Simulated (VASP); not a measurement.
Method: exact exchange on PBE orbitals, VASP's PBE PAW potentials (set 64) (plane waves; VASP).

A VASP calculation is set up with these files.

**KPOINTS**
```
Automatic mesh
0
Gamma
4 4 4
0 0 0
```

### INCAR
```
SIGMA  =  0.01
LASPH  =  T   ! aspherical one-centre terms
SYSTEM  =  MgO
PREC  =  Normal
PRECFOCK  =  Normal
GGA  =  PE   ! PBE
ISYM  =  3
LREAL  =  F
ENCUT  =  500   ! plane-wave cut-off (eV)
EDIFF  =  1E-8
LHFCALC  =  T
ALDAC  =  0.0
AEXX  =  1.0
LWAVE  =  F
AGGAC  =  0.0
LCHARG  =  F
ALGO  =  Eigenval
NELM  =  1   ! most electronic steps
ISMEAR  =  0   ! Gaussian
```

### POSCAR
```
MgO
1
    0.0000000000     2.1050000000     2.1050000000
    2.1050000000     0.0000000000     2.1050000000
    2.1050000000     2.1050000000     0.0000000000
Mg O
1 1
Direct
  0.0000000000   0.0000000000   0.0000000000
  0.5000000000   0.5000000000   0.5000000000
```

POTCAR, in this order: Mg_sv_GW O_GW_new (PBE.64 set). Program: vasp_std. Read from the step before: WAVECAR.

The resulting files:

**OUTCAR**
```
 ion  position               nearest neighbor table
   1  0.000  0.000  0.000-   2 2.10   2 2.10   2 2.10   2 2.10   2 2.10   2 2.10
   2  0.500  0.500  0.500-   1 2.10   1 2.10   1 2.10   1 2.10   1 2.10   1 2.10
  LATTYP: Found a face centered cubic cell.
 ALAT       =     4.2100000000
 Subroutine PRICEL returns:
 Original cell was already a primitive cell.
 Subroutine GETGRP returns: Found 48 space group operations
The static configuration has the point symmetry O_h .
The dynamic configuration has the point symmetry O_h .
 Subroutine INISYM returns: Found 48 space group operations
 Subroutine IBZKPT returns following result:
 Found      8 irreducible k-points:

 Following reciprocal coordinates:
            Coordinates               Weight
  0.000000  0.000000  0.000000      1.000000
  0.250000  0.000000  0.000000      8.000000
  0.500000  0.000000  0.000000      4.000000
  0.250000  0.250000  0.000000      6.000000
  0.500000  0.250000  0.000000     24.000000
 -0.250000  0.250000  0.000000     12.000000
  0.500000  0.500000  0.000000      3.000000
 -0.250000  0.500000  0.250000      6.000000
 Subroutine IBZKPT_HF returns following result:
   k-points           NKPTS =      8   k-points in BZ     NKDIM =     64   number of bands    NBANDS=     12
   number of dos      NEDOS =    301   number of ions     NIONS =      2
   total plane-waves  NPLWV =   4096
   dimension x,y,z NGX =    16 NGY =   16 NGZ =   16
   dimension x,y,z NGXF=    32 NGYF=   32 NGZF=   32
   ions per type =               1   1
   PREC   = normal    normal or accurate (medium, high low for compatibility)
   ISTART =      1    job   : 0-new  1-cont  2-samecut
   ICHARG =      0    charge: 1-file 2-atom 10-const
   ISPIN  =      1    spin polarized calculation?
   LNONCOLLINEAR =      F non collinear calculations
   LSORBIT =      F    spin-orbit coupling
   INIWAV =      1    electr: 0-lowe 1-rand  2-diag
   ENCUT  =  500.0 eV  36.75 Ry    6.06 a.u.   5.43  5.43  5.43*2*pi/ulx,y,z
   NELM   =      1;   NELMIN=  2; NELMDL=  0     # of ELM steps
...
```

OSZICAR:
```
       N       E                     dE             d eps       ncg     rms          rms(c)
EIG:   1    -0.367566418955E+02   -0.36757E+02    0.00000E+00     0   0.000E+00
   1 F= -.36756642E+02 E0= -.36756642E+02  d E =0.000000E+00
```

### OUTCAR
```
------------------------ aborting loop because EDIFF is reached ----------------------------------------
  volume of cell :       18.65
      direct lattice vectors                 reciprocal lattice vectors
     0.000000000  2.105000000  2.105000000    -0.237529691  0.237529691  0.237529691
     2.105000000  0.000000000  2.105000000     0.237529691 -0.237529691  0.237529691
     2.105000000  2.105000000  0.000000000     0.237529691  0.237529691 -0.237529691
  FREE ENERGIE OF THE ION-ELECTRON SYSTEM (eV)
  ---------------------------------------------------
  free  energy   TOTEN  =       -36.7566418955 eV

  energy  without entropy=      -36.7566418955  energy(sigma->0) =      -36.75664190

  exchange ACFDT corr.  =         0.00000000  see jH, gK, PRB 81, 115126
```
(Selected blocks of OUTCAR.)

OUTCAR:
```
 val. band max:       -1.1958212967   @ k =   0.0000   0.0000   0.0000

 cond. band min:      14.0753125550   @ k =   0.0000   0.0000   0.0000


 Fermi energy:         4.6498856276

 k-point     1 :       0.0000    0.0000    0.0000
  band No.  band energies     occupation
      1     -90.6409      2.00000
      2     -50.1604      2.00000
      3     -50.1606      2.00000
      4     -50.1606      2.00000
      5     -24.6462      2.00000
      6      -1.1968      2.00000
      7      -1.1958      2.00000
      8      -1.1958      2.00000
      9      14.0753      0.00000
     10      26.1706      0.00000
     11      26.1706      0.00000
     12      26.1706      0.00000

 k-point     2 :       0.2500    0.0000    0.0000
  band No.  band energies     occupation
      1     -90.6420      2.00000
      2     -50.2042      2.00000
      3     -50.1628      2.00000
      4     -50.1630      2.00000
      5     -23.9413      2.00000
      6      -4.2916      2.00000
      7      -1.6521      2.00000
      8      -1.6512      2.00000
      9      16.7689      0.00000
     10      23.0205      0.00000
     11      27.3322      0.00000
     12      27.3322      0.00000

 k-point     3 :       0.5000    0.0000    0.0000
  band No.  band energies     occupation
      1     -90.6375      2.00000
      2     -50.2472      2.00000
      3     -50.1651      2.00000
      4     -50.1652      2.00000
      5     -23.1222      2.00000
      6      -6.9025      2.00000
      7      -2.0796      2.00000
      8      -2.0788      2.00000
      9      17.5675      0.00000
     10      24.0581      0.00000
     11      27.0745      0.00000
     12      27.0744      0.00000

 k-point     4 :       0.2500    0.2500    0.0000
  band No.  band energies     occupation
      1     -90.6401      2.00000
      2     -50.1974      2.00000
      3     -50.1743      2.00000
      4     -50.1744      2.00000
      5     -23.7548      2.00000
      6      -4.2670      2.00000
...
```

The energy is that of exact exchange on fixed PBE orbitals and holds no correlation.

The compound is MgO in the rock salt structure. The cell was not relaxed at this level. The k-mesh is coarse (spacing up to 0.65 per Å, 2π included), so the numbers may not be converged in it.
